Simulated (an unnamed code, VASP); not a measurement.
## AlN in two plane-wave programs

Aim: how closely do two programs agree when they are given the same cell, functional and k mesh? The cell is generated by rule, not measured, and may not be a known phase. The cell is taken from a series of runs on this material, whose earlier steps may have relaxed, scaled, displaced or heated it; both programs get it as it stands.

Method: plane waves, with VASP 6.6.1 beside it; PBEsol, in the unnamed code.

The structure was built from a prototype and need not be the compound's stable phase.

## 1. The structure

Symmetry: Fm-3m, No. 225, cubic system. Conventional cell: a = 4.045 Å, b = 4.045 Å, c = 4.045 Å, α = 90.00°, β = 90.00°, γ = 90.00°. N has 6 Al at 2.02 Å nearest. Al has 6 N at 2.02 Å nearest. Farther neighbours and most contacts between anions are not listed.

Coordinates:

```cif
data_structure
_symmetry_space_group_name_H-M 'Fm-3m'
_symmetry_Int_Tables_number 225
_cell_length_a 4.0446
_cell_length_b 4.0446
_cell_length_c 4.0446
_cell_angle_alpha 90.000
_cell_angle_beta 90.000
_cell_angle_gamma 90.000
_cell_volume 66.16
loop_
_atom_site_label
_atom_site_type_symbol
_atom_site_symmetry_multiplicity
_atom_site_Wyckoff_symbol
_atom_site_fract_x
_atom_site_fract_y
_atom_site_fract_z
_atom_site_occupancy
N1 N 4 b 0.00000 0.00000 0.50000 1
Al1 Al 4 a 0.00000 0.00000 0.00000 1
```

## 2. VASP: relaxation of cell and atoms, PBEsol

The relaxed volume is the usual yardstick between codes: in a stiff, nearly cubic crystal its relative difference is about their pressure difference at one cell divided by the bulk modulus.

Lines of VASP's logs that name or quote its potential files are left out.

File INCAR:

```
SYSTEM = AlN
PREC = Accurate
ENCUT = 600
EDIFF = 1E-07
NELM = 120
ISMEAR = 0
SIGMA = 0.01
LREAL = .FALSE.
ALGO = Normal
GGA = PS
NBANDS = 24
LORBIT = 11
LWAVE = .FALSE.
LCHARG = .FALSE.
ISIF = 3
IBRION = 2
NSW = 80
EDIFFG = -0.005
LASPH = .TRUE.
GGA_COMPAT = .FALSE.
NELMIN = 4
EFERMI = MIDGAP
KPAR = 2
```

File POSCAR:

```
AlN
1.0
    4.0445560000      0.0000000000      0.0000000000
    0.0000000000      4.0445560000      0.0000000000
    0.0000000000      0.0000000000      4.0445560000
N Al
4 4
Direct
    0.5000000000      0.5000000000      0.5000000000
    0.0000000000      0.0000000000      0.5000000000
    0.0000000000      0.5000000000      0.0000000000
    0.5000000000      0.0000000000      0.0000000000
    0.0000000000      0.0000000000      0.0000000000
    0.5000000000      0.5000000000      0.0000000000
    0.5000000000      0.0000000000      0.5000000000
    0.0000000000      0.5000000000      0.5000000000
```

File KPOINTS:

```
Automatic mesh
0
Gamma
6 6 6
0 0 0
```

Potentials, in the order of the species: N and Al (PBE family, release 64).

Launch:

```console
$ mpirun -np 2 vasp_std
```

Numbers of over 12 decimals in the logs are rounded to 6 here.

The log of the run:

```text
[banner, memory and clock lines left out]
running    2 mpi-ranks, on    1 nodes
 distrk:  each k-point on    1 cores,    2 groups
 distr:  one band on    1 cores,    1 groups

 POSCAR found type information on POSCAR N Al
 POSCAR found :  2 types and       8 ions
|                                                                             |
|               ----> ADVICE to this user running VASP <----                  |
|                                                                             |
|     You enforced a specific xc type in the INCAR file but a different       |
|     [... a line on the potential file left out ...]
|     I HOPE YOU KNOW WHAT YOU ARE DOING!                                     |
|                                                                             |

 LDA part: xc-table for (Slater+PW92), standard interpolation
 POSCAR, INCAR and KPOINTS ok, starting setup
 FFT: planning ... GRIDC
 FFT: planning ... GRID_SOFT
 FFT: planning ... GRID
 WAVECAR not read
 entering main loop
       N       E                     dE             d eps       ncg     rms          rms(c)
DAV:   1     0.123399458802E+03    0.12340E+03   -0.16536E+04   960   0.137E+03
DAV:   2    -0.600090465827E+02   -0.18341E+03   -0.17129E+03  1328   0.278E+02
DAV:   3    -0.681906972501E+02   -0.81817E+01   -0.81409E+01  1232   0.611E+01
DAV:   4    -0.682589367739E+02   -0.68240E-01   -0.68187E-01  1192   0.650E+00
DAV:   5    -0.682599191794E+02   -0.98241E-03   -0.98227E-03  1192   0.751E-01    0.145E+01
DAV:   6    -0.619436403061E+02    0.63163E+01   -0.21190E+01  1208   0.261E+01    0.527E+00
DAV:   7    -0.618583772821E+02    0.85263E-01   -0.94390E-01  1128   0.598E+00    0.359E+00
DAV:   8    -0.618078456185E+02    0.50532E-01   -0.86220E-02  1144   0.227E+00    0.547E-01
DAV:   9    -0.618032123831E+02    0.46332E-02   -0.16308E-02  1200   0.714E-01    0.297E-01
DAV:  10    -0.618033937528E+02   -0.18137E-03   -0.16406E-03  1128   0.248E-01    0.203E-01
DAV:  11    -0.618032716732E+02    0.12208E-03   -0.39771E-04  1152   0.113E-01    0.329E-02
DAV:  12    -0.618032711007E+02    0.57253E-06   -0.87331E-06  1184   0.225E-02    0.119E-02
DAV:  13    -0.618032702639E+02    0.83681E-06   -0.29870E-06  1168   0.990E-03    0.101E-03
DAV:  14    -0.618032701911E+02    0.72782E-07   -0.60230E-08   712   0.179E-03
   1 F= -.61803270E+02 E0= -.61803270E+02  d E =-.618033E+02
 curvature:   0.00 expect dE= 0.000E+00 dE for cont linesearch  0.000E+00
 trial: gam= 0.00000 g(F)=  0.578E-60 g(S)=  0.408E-04 ort = 0.000E+00 (trialstep = 0.100E+01)
 search vector abs. value=  0.408E-04
 bond charge predicted
       N       E                     dE             d eps       ncg     rms          rms(c)
DAV:   1    -0.618033300807E+02   -0.59817E-04   -0.13885E-03  1112   0.256E-01    0.524E-02
DAV:   2    -0.618032740294E+02    0.56051E-04   -0.17991E-04  1120   0.776E-02    0.139E-02
DAV:   3    -0.618032732323E+02    0.79711E-06   -0.10959E-05  1096   0.218E-02    0.467E-03
DAV:   4    -0.618032731402E+02    0.92110E-07   -0.37959E-07  1096   0.388E-03
   2 F= -.61803273E+02 E0= -.61803273E+02  d E =-.294904E-05
 trial-energy change:   -0.000003  1 .order   -0.000002   -0.000041    0.000036
 step:   0.5430(harm=  0.5285)  dis= 0.00000  next Energy=   -61.803281 (dE=-0.112E-04)
 bond charge predicted
       N       E                     dE             d eps       ncg     rms          rms(c)
DAV:   1    -0.618032949751E+02   -0.21743E-04   -0.29537E-04  1088   0.118E-01    0.245E-02
DAV:   2    -0.618032824741E+02    0.12501E-04   -0.38563E-05  1136   0.359E-02    0.676E-03
DAV:   3    -0.618032821516E+02    0.32245E-06   -0.23356E-06  1056   0.101E-02    0.215E-03
DAV:   4    -0.618032820079E+02    0.14370E-06   -0.76245E-08   672   0.182E-03    0.106E-03
DAV:   5    -0.618032818961E+02    0.11179E-06   -0.11205E-08   560   0.107E-03    0.351E-04
DAV:   6    -0.618032818801E+02    0.16025E-07   -0.93014E-10   592   0.266E-04
   3 F= -.61803282E+02 E0= -.61803282E+02  d E =-.116890E-04
 curvature:  -0.26 expect dE=-0.913E-08 dE for cont linesearch -0.913E-08
 trial: gam= 0.00000 g(F)=  0.864E-60 g(S)=  0.346E-07 ort =-0.119E-05 (trialstep = 0.909E+00)
 search vector abs. value=  0.347E-07
 reached required accuracy - stopping structural energy minimisation
```

OUTCAR, selected parts (step 2):

```text
ion  position               nearest neighbor table
   1  0.500  0.500  0.500-   6 2.02   7 2.02   8 2.02   6 2.02   7 2.02   8 2.02
   2  0.000  0.000  0.500-   5 2.02   7 2.02   8 2.02   5 2.02   8 2.02   7 2.02
   3  0.000  0.500  0.000-   5 2.02   6 2.02   8 2.02   8 2.02   5 2.02   6 2.02
   4  0.500  0.000  0.000-   5 2.02   6 2.02   7 2.02   7 2.02   6 2.02   5 2.02
   5  0.000  0.000  0.000-   2 2.02   3 2.02   4 2.02   2 2.02   3 2.02   4 2.02   6 2.86   7 2.86
                             8 2.86   7 2.86   6 2.86   8 2.86   8 2.86   8 2.86   6 2.86   7 2.86
   6  0.500  0.500  0.000-   1 2.02   3 2.02   4 2.02   1 2.02   4 2.02   3 2.02   5 2.86   7 2.86
                             8 2.86   7 2.86   5 2.86   7 2.86   7 2.86   8 2.86   5 2.86   8 2.86
   7  0.500  0.000  0.500-   1 2.02   2 2.02   4 2.02   4 2.02   1 2.02   2 2.02   5 2.86   5 2.86
                             6 2.86   6 2.86   6 2.86   8 2.86   6 2.86   8 2.86   5 2.86   8 2.86
   8  0.000  0.500  0.500-   1 2.02   2 2.02   3 2.02   3 2.02   2 2.02   1 2.02   5 2.86   5 2.86
                             6 2.86   6 2.86   5 2.86   7 2.86   5 2.86   7 2.86   6 2.86   7 2.86

  LATTYP: Found a simple cubic cell.
 ALAT       =     4.0445560000

 Subroutine GETGRP returns: Found 48 space group operations
 (whereof 48 operations were pure point group operations)

The static configuration has the point symmetry O_h .

 Found     20 irreducible k-points:

   k-points           NKPTS =     20   k-points in BZ     NKDIM =     20   number of bands    NBANDS=     24

   dimension x,y,z NGX =    32 NGY =   32 NGZ =   32
   dimension x,y,z NGXF=    64 NGYF=   64 NGZF=   64

   ENCUT  =  600.0 eV  44.10 Ry    6.64 a.u.   8.08  8.08  8.08*2*pi/ulx,y,z

   NELECT =      32.0000    total number of electrons

 k-points in reciprocal lattice and weights: Automatic mesh
   0.00000000  0.00000000  0.00000000       0.005
   0.16666667  0.00000000  0.00000000       0.028
   0.33333333  0.00000000  0.00000000       0.028
   0.50000000  0.00000000  0.00000000       0.014
   0.16666667  0.16666667  0.00000000       0.056
   0.33333333  0.16666667  0.00000000       0.111
   0.50000000  0.16666667  0.00000000       0.056
   0.33333333  0.33333333  0.00000000       0.056
   0.50000000  0.33333333  0.00000000       0.056
[...]
0.50000000  0.50000000  0.33333333       0.028
   0.50000000  0.50000000  0.50000000       0.005

 average (electrostatic) potential at core
       1 -57.0050       2 -57.0050       3 -57.0050       4 -57.0050       5 -68.8511
       6 -68.8511       7 -68.8511       8 -68.8511

 E-fermi :  12.1556

 k-point     1 :       0.0000    0.0000    0.0000
  band No.  band energies     occupation
    ...
     12       7.0588      2.00000
     13       7.0588      2.00000
     14       9.8804      2.00000
     15       9.8804      2.00000
     16       9.8804      2.00000
     17      14.4307      0.00000
     18      14.4307      0.00000
     19      14.4307      0.00000
     20      15.0197      0.00000
     21      15.0197      0.00000
    ...

 k-point     2 :       0.1667    0.0000    0.0000
  band No.  band energies     occupation
    ...
     12       7.1998      2.00000
     13       7.1998      2.00000
     14       9.1988      2.00000
     15       9.6152      2.00000
     16       9.6152      2.00000
     17      14.8636      0.00000
     18      15.1392      0.00000
     19      15.1392      0.00000
     20      15.2646      0.00000
     21      15.9357      0.00000
    ...

 k-point     3 :       0.3333    0.0000    0.0000
  band No.  band energies     occupation
    ...
     12       7.6090      2.00000
     13       7.6090      2.00000
     14       7.7235      2.00000
     15       8.9736      2.00000
     16       8.9736      2.00000
     17      15.9958      0.00000
     18      16.0764      0.00000
     19      16.7707      0.00000
     20      16.7707      0.00000
     21      17.4229      0.00000
    ...

  Total        0.0013824      0.0013824      0.0013824     -0.0000000      0.0000000     -0.0000000
  in kB        0.0334906      0.0334906      0.0334906     -0.0000000      0.0000000     -0.0000000
  external PRESSURE =       0.0334906 kB  Pullay stress =       0.0000000 kB

  energy-cutoff  :      600.00
  volume of cell :       66.13
      direct lattice vectors                 reciprocal lattice vectors
     4.043927170  0.000000000 -0.000000000     0.247284374  0.000000000 -0.000000000
    -0.000000000  4.043927170 -0.000000000    -0.000000000  0.247284374 -0.000000000
     0.000000000  0.000000000  4.043927170     0.000000000  0.000000000  0.247284374

 POSITION                                       TOTAL-FORCE (eV/Angst)
 -----------------------------------------------------------------------------------
      2.02196      2.02196      2.02196        -0.000000     -0.000000     -0.000000
      0.00000      0.00000      2.02196         0.000000      0.000000     -0.000000
     -0.00000      2.02196     -0.00000        -0.000000     -0.000000     -0.000000
      2.02196      0.00000     -0.00000         0.000000     -0.000000      0.000000
      0.00000      0.00000      0.00000        -0.000000      0.000000      0.000000
      2.02196      2.02196     -0.00000         0.000000     -0.000000      0.000000
      2.02196      0.00000      2.02196        -0.000000     -0.000000     -0.000000
     -0.00000      2.02196      2.02196         0.000000      0.000000     -0.000000
 -----------------------------------------------------------------------------------
    total drift:                                0.000000      0.000000      0.000000

  FREE ENERGIE OF THE ION-ELECTRON SYSTEM (eV)
  ---------------------------------------------------
  free  energy   TOTEN  =       -61.8032818801 eV

  energy  without entropy=      -61.8032818801  energy(sigma->0) =      -61.80328188

 reached required accuracy - stopping structural energy minimisation

 total charge
# of ion       s       p       d       tot
------------------------------------------
    1        1.210   2.633   0.000   3.843
    2        1.210   2.633   0.000   3.843
    3        1.210   2.633   0.000   3.843
    4        1.210   2.633   0.000   3.843
    5        0.319   0.408   0.000   0.727
    6        0.319   0.408   0.000   0.727
    7        0.319   0.408   0.000   0.727
    8        0.319   0.408   0.000   0.727
--------------------------------------------------
tot          6.115  12.165   0.000  18.280

[... 3 further parts left out ...]
```

CONTCAR:

```
AlN
   1.00000000000000
     4.0439271702483142    0.0000000000000000   -0.0000000000000000
    -0.0000000000000000    4.0439271702483142   -0.0000000000000000
     0.0000000000000000    0.0000000000000000    4.0439271702483142
  N               Al
     4     4
Direct
     0.5000000000000000    0.5000000000000000    0.5000000000000000
     0.0000000000000000    0.0000000000000000    0.5000000000000000
     0.0000000000000000    0.5000000000000000    0.0000000000000000
     0.5000000000000000    0.0000000000000000    0.0000000000000000
     0.0000000000000000    0.0000000000000000    0.0000000000000000
     0.5000000000000000    0.5000000000000000    0.0000000000000000
     0.5000000000000000    0.0000000000000000    0.5000000000000000
     0.0000000000000000    0.5000000000000000    0.5000000000000000
```

The run keeps the 48 symmetry operations of its start, so it cannot find a distortion of lower symmetry.

(Continued in part 2 of 2.)

[Lines on the potential files, build, host, timing and source positions are cut from VASP's logs without a mark.]

[Logs are printed without paths, hosts, clocks, repeated set-up lines and the standing remarks that a program may print on its own settings, such as how far it seeks lower states.]

[Hosts, paths, dates, database ids (printed as entryN), source tags and the programs' standing remarks are cut or masked in the printed files.]

[VASP runs that did not converge can be left out without a line of their own.]
